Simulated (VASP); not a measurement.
All values below come from PBEsol GGA, VASP's PBE PAW potentials (set 64) (plane waves; VASP 6.6.1).

Input for VASP

File KPOINTS:
```
k-points along high-symmetry lines
15
Line-mode
Reciprocal
  0.000000   0.000000   0.000000 ! GAMMA
  0.500000   0.000000   0.500000 ! X

  0.500000   0.000000   0.500000 ! X
  0.625000   0.250000   0.625000 ! U

  0.375000   0.375000   0.750000 ! K
  0.000000   0.000000   0.000000 ! GAMMA

  0.000000   0.000000   0.000000 ! GAMMA
  0.500000   0.500000   0.500000 ! L

  0.500000   0.500000   0.500000 ! L
  0.500000   0.250000   0.750000 ! W

  0.500000   0.250000   0.750000 ! W
  0.500000   0.000000   0.500000 ! X
```

**INCAR**
```
# general
SYSTEM  = SrS
PREC    = Accurate
ENCUT   = 400
LREAL   = F   # projection in real space or not
LASPH   = T
ICHARG  = 11   # fixed density

# electronic loop
EDIFF   = 1E-7   # SCF stop (eV)
NELM    = 100
ALGO    = Normal   # blocked Davidson
LMAXMIX = 4

# smearing
ISMEAR  = 0
SIGMA   = 0.05   # width (eV)

# functional
GGA     = PS   # PBEsol

# output
LWAVE   = F
LCHARG  = F
LORBIT  = 11   # lm-projected
```

### POSCAR
```
SrS
1
    0.0000000000     2.9884081997     2.9884081997
    2.9884081997     0.0000000000     2.9884081997
    2.9884081997     2.9884081997     0.0000000000
Sr S
1 1
Direct
  0.0000000000   0.0000000000   0.0000000000
  0.5000000000   0.5000000000   0.5000000000
```

POTCAR, in this order: Sr_sv S (PBE.64 set). Program: vasp_std. Read from the step before: CHGCAR.

Output of the run:

### OUTCAR
```
 ion  position               nearest neighbor table
   1  0.000  0.000  0.000-   2 2.99   2 2.99   2 2.99   2 2.99   2 2.99   2 2.99
   2  0.500  0.500  0.500-   1 2.99   1 2.99   1 2.99   1 2.99   1 2.99   1 2.99
  LATTYP: Found a face centered cubic cell.
 ALAT       =     5.9768163994
 Subroutine PRICEL returns:
 Original cell was already a primitive cell.
 Subroutine GETGRP returns: Found 48 space group operations
The static configuration has the point symmetry O_h .
The dynamic configuration has the point symmetry O_h .
 Subroutine INISYM returns: Found 48 space group operations
   k-points           NKPTS =     90   k-points in BZ     NKDIM =     90   number of bands    NBANDS=     12
   number of dos      NEDOS =    301   number of ions     NIONS =      2
   total plane-waves  NPLWV =  21952
   dimension x,y,z NGX =    28 NGY =   28 NGZ =   28
   dimension x,y,z NGXF=    56 NGYF=   56 NGZF=   56
   ions per type =               1   1
   PREC   = accura    normal or accurate (medium, high low for compatibility)
   ISTART =      0    job   : 0-new  1-cont  2-samecut
   ICHARG =     11    charge: 1-file 2-atom 10-const
   ISPIN  =      1    spin polarized calculation?
   LNONCOLLINEAR =      F non collinear calculations
   LSORBIT =      F    spin-orbit coupling
   INIWAV =      1    electr: 0-lowe 1-rand  2-diag
   ENCUT  =  400.0 eV  29.40 Ry    5.42 a.u.   6.89  6.89  6.89*2*pi/ulx,y,z
...
```

OSZICAR:
```
       N       E                     dE             d eps       ncg     rms          rms(c)
DAV:   1     0.600937593692E+02    0.60094E+02   -0.66635E+03  2168   0.985E+02
DAV:   2    -0.559493300248E+01   -0.65689E+02   -0.60134E+02  2712   0.193E+02
DAV:   3    -0.923868166081E+01   -0.36437E+01   -0.35897E+01  2952   0.416E+01
DAV:   4    -0.938596722313E+01   -0.14729E+00   -0.14715E+00  3236   0.808E+00
DAV:   5    -0.938785088818E+01   -0.18837E-02   -0.18834E-02  2896   0.904E-01
DAV:   6    -0.938789155967E+01   -0.40671E-04   -0.40670E-04  3172   0.103E-01
DAV:   7    -0.938789183565E+01   -0.27598E-06   -0.27600E-06  2908   0.110E-02
DAV:   8    -0.938789184095E+01   -0.52964E-08   -0.52897E-08  2140   0.130E-03
   1 F= -.93878918E+01 E0= -.93878918E+01  d E =-.395429E-18
```

**OUTCAR**
```
 val. band max:        1.9116963397   @ k =   0.0000   0.0000   0.0000

 cond. band min:       4.1897321227   @ k =   0.5000   0.0000   0.5000



 k-point     1 :       0.0000    0.0000    0.0000
  band No.  band energies     occupation
      1     -31.3856      2.00000
      2     -13.3627      2.00000
      3     -13.3627      2.00000
      4     -13.3627      2.00000
      5      -8.9545      2.00000
      6       1.9117      2.00000
      7       1.9117      2.00000
      8       1.9117      2.00000
      9       5.5056      0.00000
     10       6.2233      0.00000
     11       6.2233      0.00000
     12       6.2233      0.00000

 k-point     2 :       0.0357    0.0000    0.0357
  band No.  band energies     occupation
      1     -31.3853      2.00000
      2     -13.3693      2.00000
      3     -13.3641      2.00000
      4     -13.3641      2.00000
      5      -8.9397      2.00000
      6       1.8124      2.00000
      7       1.8978      2.00000
      8       1.8978      2.00000
      9       5.5843      0.00000
     10       6.1800      0.00000
     11       6.2767      0.00000
     12       6.2767      0.00000

 k-point     3 :       0.0714    0.0000    0.0714
  band No.  band energies     occupation
      1     -31.3842      2.00000
      2     -13.3883      2.00000
      3     -13.3681      2.00000
      4     -13.3681      2.00000
      5      -8.8974      2.00000
      6       1.5565      2.00000
      7       1.8590      2.00000
      8       1.8590      2.00000
      9       5.7720      0.00000
     10       6.0583      0.00000
     11       6.4334      0.00000
     12       6.4334      0.00000

 k-point     4 :       0.1071    0.0000    0.1071
  band No.  band energies     occupation
      1     -31.3826      2.00000
      2     -13.4170      2.00000
      3     -13.3745      2.00000
      4     -13.3745      2.00000
      5      -8.8336      2.00000
      6       1.2262      2.00000
      7       1.8023      2.00000
...
```

The density is held fixed in this step, so its total energy and stress have no physical meaning.

The compound is SrS in the rock salt structure. It was relaxed first.
